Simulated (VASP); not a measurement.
# Pt (Pm-3m) in VASP: notebook, part 2 of 2

VASP 6.6.1.

### 4 Density of states, PBE

Contents of POSCAR:

```
Pt
1.0
    2.6243521135      0.0000000000      0.0000000000
    0.0000000000      2.6243521135      0.0000000000
    0.0000000000      0.0000000000      2.6243521135
Pt
1
Direct
    0.0000000000      0.0000000000      0.0000000000
```

Contents of INCAR.step1:

```
SYSTEM = Pt
PREC = Accurate
ENCUT = 520
EDIFF = 1E-7
ISMEAR = -1
SIGMA = 0.05
LREAL = .False.
LASPH = .True.
NELM = 60
ALGO = Normal
ISIF = 2
LWAVE = .False.
LCHARG = .True.
LMAXMIX = 4
GGA = PE
NBANDS = 11
```

Contents of KPOINTS.step1:

```
regular mesh
0
Gamma
  16 16 16
  0 0 0
```

Contents of INCAR.step2:

```
SYSTEM = Pt
PREC = Accurate
ENCUT = 520
EDIFF = 1E-7
ISMEAR = -5
SIGMA = 0.05
LREAL = .False.
LASPH = .True.
NELM = 60
ALGO = Normal
ISIF = 2
LWAVE = .False.
LCHARG = .False.
LMAXMIX = 4
GGA = PE
LORBIT = 11
NBANDS = 11
NEDOS = 1001
ICHARG = 11
```

Contents of KPOINTS.step2:

```
regular mesh
0
Gamma
  24 24 24
  0 0 0
```

Potentials or basis: VASP PAW PBE potentials, release 64 (Pt).

The run is started by

```
$ cat potpaw_PBE.64/Pt/POTCAR > POTCAR
$ cp INCAR.step1 INCAR
$ cp KPOINTS.step1 KPOINTS
$ mpirun -np 1 vasp_std > vasp.out
$ cp INCAR.step2 INCAR
$ cp KPOINTS.step2 KPOINTS
$ mpirun -np 1 vasp_std > vasp.out
```

OUTCAR:

```text
SYSTEM = Pt
   PREC = Accurate
   ENCUT = 520
   EDIFF = 1E-7
   ISMEAR = -5
   LREAL = .False.
   LASPH = .True.
   NELM = 60
   ISIF = 2
   GGA = PE
   LORBIT = 11
   ICHARG = 11

 ion  position               nearest neighbor table
   1  0.000  0.000  0.000-

  LATTYP: Found a simple cubic cell.
 ALAT       =     2.6243521135

  Lattice vectors:

 A1 = (   2.6243521135,   0.0000000000,   0.0000000000)
 A2 = (   0.0000000000,   2.6243521135,   0.0000000000)
 A3 = (   0.0000000000,   0.0000000000,   2.6243521135)

Analysis of symmetry for initial positions (statically):
=====================================================================
 Subroutine PRICEL returns:
 Original cell was already a primitive cell.

 Routine SETGRP: Setting up the symmetry group for a
 simple cubic supercell.

 Subroutine GETGRP returns: Found 48 space group operations
 (whereof 48 operations were pure point group operations)
 out of a pool of 48 trial point group operations.

The static configuration has the point symmetry O_h .

Analysis of symmetry for dynamics (positions and initial velocities):
[... 166 lines left out ...]

 k-point     1 :       0.0000    0.0000    0.0000
  band No.  band energies     occupation
      1      -0.1854      2.00000
      2       2.5660      2.00000
      3       2.5660      2.00000
      4       8.4706      0.00000
      5       8.4706      0.00000
      6       8.4706      0.00000
      7      23.3581      0.00000
      8      23.3581      0.00000
      9      23.3581      0.00000
     10      29.0484      0.00000
     11      31.7474      0.00000
[... 309 lines left out ...]
 k-point    24 :       0.4583    0.0417    0.0000
  band No.  band energies     occupation
      1       2.4215      2.00000
      2       3.1635      2.00000
      3       6.1371      2.00000
      4       6.3828      2.00000
      5       7.7537      2.08666
      6       8.6342      0.00000
      7      12.8233      0.00000
      8      24.7908      0.00000
      9      27.6648      0.00000
     10      28.7652      0.00000
     11      29.1285      0.00000

 [... further k-points ...]
[... 5 lines left out ...]
  --------------------------------------------------------------------------------------
  -------------------------------------------------------------------------------------
  Total       -0.0273885     -0.0273885     -0.0273885     -0.0000000     -0.0000000     -0.0000000
  in kB       -2.4278017     -2.4278017     -2.4278017     -0.0000000     -0.0000000     -0.0000000
  external PRESSURE =      -2.4278017 kB  Pullay stress =       0.0000000 kB

 VOLUME and BASIS-vectors are now :
 -----------------------------------------------------------------------------
  energy-cutoff  :      520.00
  volume of cell :       18.07
      direct lattice vectors                 reciprocal lattice vectors
     2.624352114  0.000000000  0.000000000     0.381046429  0.000000000  0.000000000
     0.000000000  2.624352114  0.000000000     0.000000000  0.381046429  0.000000000
     0.000000000  0.000000000  2.624352114     0.000000000  0.000000000  0.381046429

 POSITION                                       TOTAL-FORCE (eV/Angst)
 -----------------------------------------------------------------------------------
      0.00000      0.00000      0.00000         0.000000      0.000000      0.000000
 -----------------------------------------------------------------------------------
    total drift:                                0.000000      0.000000      0.000000

  FREE ENERGIE OF THE ION-ELECTRON SYSTEM (eV)
  ---------------------------------------------------
  free  energy   TOTEN  =        -5.6451398432 eV

  energy  without entropy=       -5.6451398432  energy(sigma->0) =       -5.64513984

 total charge

# of ion       s       p       d       tot
------------------------------------------
    1        0.708   0.456   8.042   9.205
```

OUTCAR.step1:

```text
SYSTEM = Pt
   PREC = Accurate
   ENCUT = 520
   EDIFF = 1E-7
   ISMEAR = -1
   LREAL = .False.
[... 555 lines left out ...]
 -----------------------------------------------------------------------------------
      0.00000      0.00000      0.00000         0.000000      0.000000      0.000000
 -----------------------------------------------------------------------------------
    total drift:                               -0.000000      0.000000      0.000000

  FREE ENERGIE OF THE ION-ELECTRON SYSTEM (eV)
  ---------------------------------------------------
  free  energy   TOTEN  =        -5.6501830118 eV

  energy  without entropy=       -5.6381023320  energy(sigma->0) =       -5.64414267
```

OSZICAR.step1:

```text
N       E                     dE             d eps       ncg     rms          rms(c)
DAV:   1     0.398593051060E+02    0.39859E+02   -0.52292E+03  3678   0.826E+02
DAV:   2    -0.537045430469E+01   -0.45230E+02   -0.43095E+02  4095   0.170E+02
DAV:   3    -0.599515174436E+01   -0.62470E+00   -0.62003E+00  4270   0.191E+01
DAV:   4    -0.599842138406E+01   -0.32696E-02   -0.32693E-02  4146   0.159E+00
DAV:   5    -0.599845664093E+01   -0.35257E-04   -0.35256E-04  4254   0.159E-01    0.887E+00
DAV:   6    -0.567700056737E+01    0.32146E+00   -0.86926E-01  3846   0.714E+00    0.479E+00
DAV:   7    -0.565368501362E+01    0.23316E-01   -0.60458E-02  4195   0.186E+00    0.230E+00
DAV:   8    -0.565023240699E+01    0.34526E-02   -0.24686E-03  4089   0.426E-01    0.237E-01
DAV:   9    -0.565017714985E+01    0.55257E-04   -0.28130E-05  4086   0.471E-02    0.340E-02
DAV:  10    -0.565018329944E+01   -0.61496E-05   -0.24112E-06  4188   0.139E-02    0.435E-03
DAV:  11    -0.565018316526E+01    0.13418E-06   -0.57211E-08  3881   0.181E-03    0.253E-03
DAV:  12    -0.565018301326E+01    0.15200E-06   -0.73836E-09  2250   0.734E-04    0.772E-05
DAV:  13    -0.565018301176E+01    0.14988E-08   -0.25922E-10  2061   0.133E-04
   1 F= -.56501830E+01 E0= -.56441427E+01  d E =-.120807E-01
```

It took 53 s on 1 thread of Intel Xeon Platinum 8488C (Sapphire Rapids), shared host; peak memory 0.2 GiB.

What came out:

* Valence electrons inside the program's atomic spheres: Pt 9.21

States per cell in windows of 1 eV (zero at the Fermi level; states under -8 eV left out):
```tsv
from (eV)	total	Pt1_d	Pt1_p	Pt1_s
-8.0	0.09	0.00	0.00	0.06
-7.0	0.21	0.04	0.01	0.11
-6.0	1.12	0.76	0.03	0.21
-5.0	2.17	1.74	0.10	0.14
-4.0	1.49	1.22	0.09	0.05
-3.0	1.34	1.13	0.08	0.03
-2.0	1.80	1.62	0.05	0.04
-1.0	1.76	1.52	0.08	0.06
0.0	0.84	0.64	0.09	0.05
1.0	0.42	0.25	0.09	0.04
2.0	0.21	0.06	0.08	0.03
3.0	0.19	0.04	0.09	0.03
4.0	0.32	0.11	0.10	0.07
5.0	0.40	0.13	0.13	0.07
6.0	0.34	0.09	0.14	0.04
7.0	0.33	0.08	0.14	0.03
```

Caveat: tetrahedron occupations give inexact forces and stress in metals.
